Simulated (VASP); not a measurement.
All values below come from PBE GGA, VASP's PBE PAW potentials (set 64) (plane waves; VASP).

A VASP calculation is set up with these files.

File KPOINTS:
```
Automatic mesh
0
Gamma
1 1 1
0 0 0
```

### INCAR
```
! general
SYSTEM   =  Ga36CN35
PREC     =  Normal
ENCUT    =  400
LREAL    =  Auto
LASPH    =  .TRUE.
ISYM     =  0
NELECT   =  289.0

! electronic loop
EDIFF    =  1E-5
NELM     =  100
NELMIN   =  4
ALGO     =  Fast
LMAXMIX  =  4

! smearing
ISMEAR   =  0
SIGMA    =  0.05

! functional
GGA      =  PE

! spin
ISPIN    =  2
MAGMOM   =  72*0.0139
NUPDOWN  =  1

! ions
IBRION   =  2
NSW      =  60
ISIF     =  2
EDIFFG   =  -0.03

! output
LWAVE    =  .TRUE.
LCHARG   =  .FALSE.
LORBIT   =  10
```

**POSCAR**
```
Ga36CN35
1.0
  4.8683178924  -8.4321738171   0.0000000000
  4.8683178924   8.4321738171   0.0000000000
  0.0000000000   0.0000000000  10.5562839808
Ga N C
36 35 1
Cart
  1.6227710080  -0.9369072650   2.6390709952
  1.6227710080   0.9369072650   0.0000000000
  1.6227710080  -0.9369072650   7.9172129856
  1.6227710080   0.9369072650   5.2781419904
  3.2455420161   1.8738145300   2.6390709952
  3.2455468844   3.7476374921   0.0000000000
  3.2455420161   1.8738145300   7.9172129856
  3.2455468844   3.7476374921   5.2781419904
  4.8683178924   4.6845447571   2.6390709952
  4.8683178924   6.5583592871   0.0000000000
  4.8683178924   4.6845447571   7.9172129856
  4.8683178924   6.5583592871   5.2781419904
  3.2455468844  -3.7476374921   2.6390709952
  3.2455420161  -1.8738145300   0.0000000000
  3.2455468844  -3.7476374921   7.9172129856
  3.2141705756  -1.8507441024   5.3254552552
  4.8835459908  -0.9373035772   2.5981548385
  4.8683178924   0.9369156972   0.0000000000
  4.8683178924  -0.9369156972   7.9172129856
  4.8174731803   0.9088365584   5.2781103215
  6.4910937687   1.8738145300   2.6390709952
  6.4910889004   3.7476374921   0.0000000000
  6.4910937687   1.8738145300   7.9172129856
  6.4910889004   3.7476374921   5.2781419904
  4.8683178924  -6.5583592871   2.6390709952
  4.8683178924  -4.6845447571   0.0000000000
  4.8683178924  -6.5583592871   7.9172129856
  4.8683178924  -4.6845447571   5.2781419904
  6.4910889004  -3.7476374921   2.6390709952
  6.4910937687  -1.8738145300   0.0000000000
  6.4910889004  -3.7476374921   7.9172129856
  6.5294512454  -1.9024754888   5.2964254743
  8.1138647768  -0.9369072650   2.6390709952
  8.1138647768   0.9369072650   0.0000000000
  8.1138647768  -0.9369072650   7.9172129856
  8.1138647768   0.9369072650   5.2781419904
  1.5910149704  -0.9248745530   4.6161257531
  1.6227710080   0.9369072650   1.9898595304
  1.6227710080  -0.9369072650   9.9070725160
  1.6227710080   0.9369072650   7.2680015208
  3.2160448779   1.8906535811   4.6593748486
  3.2455468844   3.7476374921   1.9898595304
  3.2455420161   1.8738145300   9.9070725160
  3.2455468844   3.7476374921   7.2680015208
  4.8683178924   4.6845447571   4.6289305256
  4.8683178924   6.5583592871   1.9898595304
  4.8683178924   4.6845447571   9.9070725160
  4.8683178924   6.5583592871   7.2680015208
  3.2077833425  -3.7270039628   4.6376711287
  3.2241944421  -1.8702477205   2.0212433627
  3.2455468844  -3.7476374921   9.9070725160
  3.2205334670  -1.9068602192   7.2280670985
  4.8686586747   0.9125467148   1.9811294835
  4.8683178924  -0.9369156972   9.9070725160
  4.8481095048   0.9426748719   7.2814924517
  6.4640356579   1.8647246466   4.6518271055
  6.4910889004   3.7476374921   1.9898595304
  6.4910937687   1.8738145300   9.9070725160
  6.4910889004   3.7476374921   7.2680015208
  4.8683178924  -6.5583592871   4.6289305256
  4.8683178924  -4.6845447571   1.9898595304
  4.8683178924  -6.5583592871   9.9070725160
  4.8683178924  -4.6845447571   7.2680015208
  6.5345045594  -3.7207725864   4.6217522525
  6.4877541027  -1.9091284739   2.0383339864
  6.4910889004  -3.7476374921   9.9070725160
  6.5225479706  -1.8472447503   7.2592503614
  8.1427095603  -0.9175216974   4.5906217710
  8.1138647768   0.9369072650   1.9898595304
  8.1138647768  -0.9369072650   9.9070725160
  8.1138647768   0.9369072650   7.2680015208
  4.8826648252  -0.9537378839   4.6701633708
```

POTCAR, in this order: Ga N C (PBE.64 set). Program: vasp_gam.

**Question.** What will the output report for the largest plane-wave count and the FFT grid (NGX, NGY, NGZ)?

**Answer.** 
The largest plane-wave count is 7908 and the FFT grid (NGX, NGY, NGZ) is 48 × 48 × 54.

The cell is a supercell with a defect, built from GaN (wurtzite): C_N, charge -2.
